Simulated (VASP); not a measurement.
These are PBEsol GGA, VASP's PBE PAW potentials (set 64) (plane waves; VASP) values and carry that method's errors.

Input for VASP

### INCAR
```
! general
SYSTEM  = GeSe
PREC    = Accurate
ENCUT   = 300
LREAL   = .FALSE.
LASPH   = .TRUE.

! electronic loop
EDIFF   = 1E-6
NELM    = 100
ALGO    = Normal
LMAXMIX = 4

! smearing
ISMEAR  = 0
SIGMA   = 0.01

! functional
GGA     = PS

! ions
ISIF    = 2

! output
LWAVE   = .FALSE.
LCHARG  = .FALSE.
```

**POSCAR**
```
GeSe
1
   11.3685900000     0.0000000000     0.0000000000
    0.0000000000     3.8250620000     0.0000000000
    0.0000000000     0.0000000000     4.7110040000
Ge Se
4 4
Direct
  0.1291000000   0.2500000000   0.1190000000
  0.8709000000   0.7500000000   0.8810000000
  0.3709000000   0.7500000000   0.6190000000
  0.6291000000   0.2500000000   0.3810000000
  0.8492800000   0.2500000000   0.5154700000
  0.1507200000   0.7500000000   0.4845300000
  0.6507200000   0.7500000000   0.0154700000
  0.3492800000   0.2500000000   0.9845300000
```

**KPOINTS**
```
Automatic mesh
0
gamma
  1 3 3
```

POTCAR, in this order: Ge_d Se (PBE.64 set). Program: vasp_std.

The resulting files:

File OUTCAR:
```
 ion  position               nearest neighbor table
   1  0.129  0.250  0.119-   8 2.58   6 2.59   6 2.59
   2  0.871  0.750  0.881-   7 2.58   5 2.59   5 2.59
   3  0.371  0.750  0.619-   6 2.58   8 2.59   8 2.59
   4  0.629  0.250  0.381-   5 2.58   7 2.59   7 2.59
   5  0.849  0.250  0.515-   4 2.58   2 2.59   2 2.59
   6  0.151  0.750  0.485-   3 2.58   1 2.59   1 2.59
   7  0.651  0.750  0.015-   2 2.58   4 2.59   4 2.59
   8  0.349  0.250  0.985-   1 2.58   3 2.59   3 2.59
  LATTYP: Found a simple orthorhombic cell.
 ALAT       =     3.8250620000
 B/A-ratio  =     1.2316150692
 C/A-ratio  =     2.9721322164
 Subroutine PRICEL returns:
 Original cell was already a primitive cell.
 Subroutine GETGRP returns: Found  8 space group operations
The static configuration has the point symmetry S_2 .
 The point group associated with its full space group is D_2h.
The dynamic configuration has the point symmetry S_2 .
 Subroutine INISYM returns: Found  8 space group operations
 Subroutine IBZKPT returns following result:
 Found      4 irreducible k-points:

 Following reciprocal coordinates:
            Coordinates               Weight
  0.000000  0.000000  0.000000      1.000000
  0.000000  0.333333  0.000000      2.000000
  0.000000  0.000000  0.333333      2.000000
  0.000000  0.333333  0.333333      4.000000
   k-points           NKPTS =      4   k-points in BZ     NKDIM =      4   number of bands    NBANDS=     48
   number of dos      NEDOS =    301   number of ions     NIONS =      8
   total plane-waves  NPLWV =  43008
   dimension x,y,z NGX =    64 NGY =   24 NGZ =   28
   dimension x,y,z NGXF=   128 NGYF=   48 NGZF=   56
   ions per type =               4   4
   PREC   = accura    normal or accurate (medium, high low for compatibility)
   ISTART =      0    job   : 0-new  1-cont  2-samecut
   ICHARG =      2    charge: 1-file 2-atom 10-const
   ISPIN  =      1    spin polarized calculation?
   LNONCOLLINEAR =      F non collinear calculations
...
```

### OSZICAR
```
       N       E                     dE             d eps       ncg     rms          rms(c)
DAV:   1     0.695822841575E+03    0.69582E+03   -0.28392E+04   480   0.240E+03
DAV:   2     0.907478964943E+02   -0.60507E+03   -0.58398E+03   384   0.699E+02
DAV:   3    -0.296517801729E+02   -0.12040E+03   -0.11643E+03   480   0.179E+02
DAV:   4    -0.364903323334E+02   -0.68386E+01   -0.67970E+01   448   0.495E+01
DAV:   5    -0.366671203633E+02   -0.17679E+00   -0.17674E+00   456   0.811E+00    0.658E+00
DAV:   6    -0.362153603233E+02    0.45176E+00   -0.91471E-01   544   0.509E+00    0.408E+00
DAV:   7    -0.361812340309E+02    0.34126E-01   -0.29439E-01   464   0.189E+00    0.120E+00
DAV:   8    -0.361765976643E+02    0.46364E-02   -0.26568E-02   520   0.117E+00    0.218E-01
DAV:   9    -0.361767356914E+02   -0.13803E-03   -0.36764E-03   440   0.398E-01    0.818E-02
DAV:  10    -0.361767877094E+02   -0.52018E-04   -0.41113E-04   464   0.869E-02    0.344E-02
DAV:  11    -0.361768027968E+02   -0.15087E-04   -0.58635E-05   504   0.573E-02    0.117E-02
DAV:  12    -0.361768005051E+02    0.22916E-05   -0.11074E-05   400   0.185E-02    0.466E-03
DAV:  13    -0.361768008580E+02   -0.35287E-06   -0.15951E-06   288   0.760E-03
   1 F= -.36176801E+02 E0= -.36176801E+02  d E =-.708741E-56
```

File OUTCAR:
```
------------------------ aborting loop because EDIFF is reached ----------------------------------------
  FORCE on cell =-STRESS in cart. coord.  units (eV):
  Direction    XX          YY          ZZ          XY          YZ          ZX
  --------------------------------------------------------------------------------------
  Total       -3.0876045     -0.8722763     -5.2663825      0.0000000      0.0000000      0.0000000
  in kB      -24.1475845     -6.8219117    -41.1874046      0.0000000      0.0000000      0.0000000
  external PRESSURE =     -24.0523003 kB  Pullay stress =       0.0000000 kB
  volume of cell :      204.86
      direct lattice vectors                 reciprocal lattice vectors
    11.368590000  0.000000000  0.000000000     0.087961656  0.000000000  0.000000000
     0.000000000  3.825062000  0.000000000     0.000000000  0.261433671  0.000000000
     0.000000000  0.000000000  4.711004000     0.000000000  0.000000000  0.212268977
  FREE ENERGIE OF THE ION-ELECTRON SYSTEM (eV)
  ---------------------------------------------------
  free  energy   TOTEN  =       -36.1768008580 eV

  energy  without entropy=      -36.1768008580  energy(sigma->0) =      -36.17680086
```
(Selected blocks of OUTCAR.)

At this cut-off the stress carries a Pulay error, which pulls relaxed volumes low.

The structure comes from a computed database's GeSe entry; how it stands against other phases isn't given here. The cell was not relaxed at this level. The k-mesh is coarse (spacing up to 0.55 per Å, 2π included), so the numbers may not be converged in it. The run is one of a series of settings (GGA = PS against the base run), some of them coarse on purpose.
